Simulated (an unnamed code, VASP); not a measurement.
# Cross-check of GaN (honeycomb GaN, 1 layer) between VASP and the unnamed code, part 2 of 2

One calculation is typed for both programs; each brings its own data sets. How far apart do they land? The structure shown is the end of the unnamed-code relaxation below.

VASP 6.6.1 and the unnamed code.

So far: Starting point; the unnamed code: relaxation, PBE.

## Step 3: VASP: single point, PBE

Level of this step: PBE; plane waves and PAW (N, Ga_d) (VASP).

The same cell, functional, mesh and smearing now go to VASP, with its own data sets.

Lines of VASP's logs that name or quote its potential files are left out.

Input file INCAR:

```
SYSTEM = GaN
PREC = Accurate
ENCUT = 600
EDIFF = 1E-06
NELM = 120
ISMEAR = -1
SIGMA = 0.05
LREAL = .FALSE.
ALGO = Normal
GGA = PE
NBANDS = 15
LORBIT = 11
LWAVE = .FALSE.
LCHARG = .FALSE.
ISIF = 2
LDIPOL = .TRUE.
IDIPOL = 3
DIPOL = 0.5 0.5 0.5
LVHAR = .TRUE.
LASPH = .TRUE.
GGA_COMPAT = .FALSE.
EFERMI = MIDGAP
NELMDL = -8
```

Input file POSCAR:

```
GaN
1.0
    3.2111384454      0.0000000000      0.0000000000
   -1.6055692227      2.7809274688      0.0000000000
    0.0000000000      0.0000000000     17.0000000000
N Ga
1 1
Direct
    0.6666666667      0.3333333333      0.5000000394
    0.3333333333      0.6666666667      0.4999999606
```

Input file KPOINTS:

```
Automatic mesh
0
Gamma
12 12 1
0 0 0
```

The projector-augmented-wave data sets are N and Ga_d (PBE family, release 64).

Launch:

```bash
$ mpirun -np 1 vasp_std
```

Numbers of over 12 decimals in the logs are rounded to 6 here.

What it wrote:

```text
[banner, memory and clock lines left out]
running    1 mpi-ranks, on    1 nodes
 distrk:  each k-point on    1 cores,    1 groups
 distr:  one band on    1 cores,    1 groups

 POSCAR found type information on POSCAR N Ga
 POSCAR found :  2 types and       2 ions
 LDA part: xc-table for (Slater+PW92), standard interpolation
 POSCAR, INCAR and KPOINTS ok, starting setup
 FFT: planning ... GRIDC
 FFT: planning ... GRID_SOFT
 FFT: planning ... GRID
 WAVECAR not read
 entering main loop
       N       E                     dE             d eps       ncg     rms          rms(c)
DAV:   1     0.127380452034E+03    0.12738E+03   -0.86915E+03   570   0.120E+03
DAV:   2     0.642525635477E+01   -0.12096E+03   -0.11127E+03   718   0.267E+02
DAV:   3    -0.135401481914E+02   -0.19965E+02   -0.19745E+02   684   0.997E+01
DAV:   4    -0.143592360940E+02   -0.81909E+00   -0.81842E+00   754   0.256E+01
DAV:   5    -0.143708064019E+02   -0.11570E-01   -0.11569E-01   718   0.243E+00
DAV:   6    -0.143712805568E+02   -0.47415E-03   -0.47415E-03   821   0.457E-01
DAV:   7    -0.143712862796E+02   -0.57228E-05   -0.57228E-05   704   0.535E-02
DAV:   8    -0.143712865827E+02   -0.30304E-06   -0.30304E-06   729   0.122E-02    0.888E+00
DAV:   9    -0.114988861516E+02    0.28724E+01   -0.11578E+01   870   0.501E+01    0.303E+00
DAV:  10    -0.115183806878E+02   -0.19495E-01   -0.78762E-01   668   0.911E+00    0.220E+00
DAV:  11    -0.114820805601E+02    0.36300E-01   -0.32787E-01   800   0.925E+00    0.139E+00
DAV:  12    -0.114583526443E+02    0.23728E-01   -0.10475E-01   860   0.571E+00    0.447E-01
DAV:  13    -0.114590879854E+02   -0.73534E-03   -0.68776E-03   710   0.997E-01    0.251E-01
DAV:  14    -0.114545034605E+02    0.45845E-02   -0.69929E-03   733   0.950E-01    0.210E-01
DAV:  15    -0.114551430852E+02   -0.63962E-03   -0.10633E-03   714   0.417E-01    0.117E-01
DAV:  16    -0.114554453768E+02   -0.30229E-03   -0.37866E-04   598   0.160E-01    0.531E-02
DAV:  17    -0.114555320829E+02   -0.86706E-04   -0.19929E-04   633   0.154E-01    0.520E-02
DAV:  18    -0.114560219057E+02   -0.48982E-03   -0.25589E-04   696   0.146E-01    0.309E-02
DAV:  19    -0.114561871689E+02   -0.16526E-03   -0.78098E-05   724   0.709E-02    0.106E-02
DAV:  20    -0.114563033345E+02   -0.11617E-03   -0.38456E-05   650   0.401E-02    0.113E-02
DAV:  21    -0.114563400819E+02   -0.36747E-04   -0.62516E-06   661   0.212E-02    0.976E-03
DAV:  22    -0.114563642972E+02   -0.24215E-04   -0.52154E-06   605   0.178E-02    0.211E-03
DAV:  23    -0.114563669943E+02   -0.26971E-05   -0.35291E-07   510   0.537E-03    0.318E-03
DAV:  24    -0.114563677289E+02   -0.73456E-06   -0.48821E-08   474   0.250E-03
   1 F= -.11456368E+02 E0= -.11456368E+02  d E =-.305044E-10
```

From OUTCAR (step 3):

```text
ion  position               nearest neighbor table
   1  0.667  0.333  0.500-   2 1.85   2 1.85   2 1.85
   2  0.333  0.667  0.500-   1 1.85   1 1.85   1 1.85

  LATTYP: Found a hexagonal cell.
 ALAT       =     3.2111384454
 C/A-ratio  =     5.2940725818

 Subroutine GETGRP returns: Found 12 space group operations
 (whereof 12 operations were pure point group operations)

The static configuration has the point symmetry D_3h.

 Found     19 irreducible k-points:

   k-points           NKPTS =     19   k-points in BZ     NKDIM =     19   number of bands    NBANDS=     15

   dimension x,y,z NGX =    28 NGY =   28 NGZ =  140
   dimension x,y,z NGXF=    56 NGYF=   56 NGZF=  280

   ENCUT  =  600.0 eV  44.10 Ry    6.64 a.u.   6.41  6.41 33.95*2*pi/ulx,y,z

   NELECT =      18.0000    total number of electrons

 k-points in reciprocal lattice and weights: Automatic mesh
   0.00000000  0.00000000  0.00000000       0.007
   0.08333333 -0.00000000  0.00000000       0.042
   0.16666667  0.00000000  0.00000000       0.042
   0.25000000  0.00000000  0.00000000       0.042
   0.33333333  0.00000000  0.00000000       0.042
   0.41666667  0.00000000  0.00000000       0.042
   0.50000000  0.00000000  0.00000000       0.021
   0.08333333  0.08333333  0.00000000       0.042
   0.16666667  0.08333333  0.00000000       0.083
[...]
0.33333333  0.25000000  0.00000000       0.083
   0.33333333  0.33333333  0.00000000       0.014

 dipolmoment           0.000000      0.000000     -0.000000 electrons x Angstroem

 average (electrostatic) potential at core
       1 -70.8131       2 -72.5105

 E-fermi :  -2.6735

 k-point     1 :       0.0000    0.0000    0.0000
  band No.  band energies     occupation
    ...
      5     -16.8788      2.00000
      6     -16.2075      2.00000
      7      -6.3273      2.00000
      8      -4.0620      2.00000
      9      -4.0620      2.00000
     10      -1.5927      0.00000
     11       1.0465      0.00000
     12       1.3327      0.00000
     13       2.1850      0.00000
     14       2.7766      0.00000
    ...

 k-point     2 :       0.0833   -0.0000    0.0000
  band No.  band energies     occupation
    ...
      5     -16.8800      2.00000
      6     -16.1698      2.00000
      7      -6.2177      2.00000
      8      -4.6865      2.00000
      9      -4.2034      2.00000
     10      -1.1342      0.00000
     11       1.1377      0.00000
     12       1.4991      0.00000
     13       2.3486      0.00000
     14       2.8542      0.00000
    ...

 k-point     3 :       0.1667    0.0000    0.0000
  band No.  band energies     occupation
    ...
      5     -16.8834      2.00000
      6     -16.0512      2.00000
      7      -5.9239      2.00000
      8      -5.9003      2.00000
      9      -4.5679      2.00000
     10      -0.3450      0.00000
     11       1.3734      0.00000
     12       1.9590      0.00000
     13       2.8077      0.00000
     14       3.0664      0.00000
    ...

  Total       -0.0413205     -0.0413205     -0.0320241      0.0000000      0.0000000      0.0000000
  in kB       -0.4360922     -0.4360922     -0.3379797      0.0000000      0.0000000      0.0000000
  external PRESSURE =      -0.4033880 kB  Pullay stress =       0.0000000 kB

  energy-cutoff  :      600.00
  volume of cell :      151.81
      direct lattice vectors                 reciprocal lattice vectors
     3.211138445  0.000000000  0.000000000     0.311416034  0.179796131  0.000000000
    -1.605569223  2.780927469  0.000000000     0.000000000  0.359592262  0.000000000
     0.000000000  0.000000000 17.000000000     0.000000000  0.000000000  0.058823529

 POSITION                                       TOTAL-FORCE (eV/Angst)
 -----------------------------------------------------------------------------------
      1.60557      0.92698      8.50000        -0.000000      0.000000      0.000000
     -0.00000      1.85395      8.50000         0.000000      0.000000      0.000000
 -----------------------------------------------------------------------------------
    total drift:                                0.000000     -0.000000     -0.000345

  FREE ENERGIE OF THE ION-ELECTRON SYSTEM (eV)
  ---------------------------------------------------
  free  energy   TOTEN  =       -11.4563677289 eV

  energy  without entropy=      -11.4563677288  energy(sigma->0) =      -11.45636773

 vacuum level on the upper side and lower side of the slab         1.544         1.544

 total charge
# of ion       s       p       d       tot
------------------------------------------
    1        1.217   2.502   0.000   3.719
    2        0.835   0.897  10.156  11.887
--------------------------------------------------
tot          2.052   3.399  10.156  15.606

[... 3 further parts left out ...]
```

## Step 4: Side by side

Known differences besides the potentials themselves: the cutoff is 420 eV in the unnamed code and 600 eV in VASP; the unnamed code's pressure holds a Pulay correction, VASP's none. Total energies have different zeros and are not compared.

The two programs side by side:

| quantity | unnamed code | VASP | difference |
| --- | --- | --- | --- |
| pressure (GPa) | 0.03 | -0.04 | +0.07 |
| gap on the k mesh (eV) | 2.159 | 2.162 | -0.002 |

A gap on the mesh is an upper bound, since the band edges may lie between its points. Where the cell holds vacuum, a pressure given here is an average over it and none of the material.

## Step 5: What came out

| Quantity | Value |
| --- | --- |
| difference in gap on the k mesh (single point, PBE) | -0.0022 eV |

**Reading.** The difference in gap on the k mesh is -0.0022 eV (single point, PBE), within the 0.08 eV picked in this series as the mark of a large difference. Such differences can come from data sets, numerical settings and the points named under the comparisons, not from the functional's error against experiment.

[Lines on the potential files, build, host, timing and source positions are cut from VASP's logs without a mark.]

[Logs are printed without paths, hosts, clocks, repeated set-up lines and the standing remarks that a program may print on its own settings, such as how far it seeks lower states.]

[Hosts, paths, dates, database ids (printed as entryN), source tags and the programs' standing remarks are cut or masked in the printed files.]

[VASP runs that did not converge can be left out without a line of their own.]
